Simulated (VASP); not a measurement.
Given:

```
ZrO2
1.0
    3.60244     0.00000     0.00000
    0.00000     3.60244     0.00000
    0.00000     0.00000     5.22256
Zr O
2 4
Direct
  0.00000   0.00000   0.00000
  0.50000   0.50000   0.50000
  0.00000   0.50000   0.30201
  0.00000   0.50000   0.80201
  0.50000   0.00000   0.19799
  0.50000   0.00000   0.69799
```

These are r2SCAN meta-GGA, VASP's PBE PAW potentials (set 64) (plane waves; VASP 6.6.1) values and carry that method's errors. Settings: 520 eV cut-off, 7×7×5 Γ-centred mesh, tetrahedra with Blöchl corrections, potentials Zr_sv O.

The path is coarsely sampled, so an indirect gap can come out somewhat too large.

**Question.** The job: ZrO₂ (space group P4_2/nmc), 6 atoms, r2SCAN, static run followed by bands along nine high-symmetry lines of 6 k-points each, 520 eV, 7×7×5 Γ-centred mesh. Roughly how much core time does it take on a busy server core?

**Answer.** About 5 core-minutes (one run on a shared machine, a rough figure). Besides the band lines, it had 30 irreducible k-points, 28 bands, up to 1842 plane waves and 22 electronic steps.

The structure comes from a computed database's ZrO2 entry (P4_2/nmc); how it stands against other phases isn't given here. It was relaxed first.
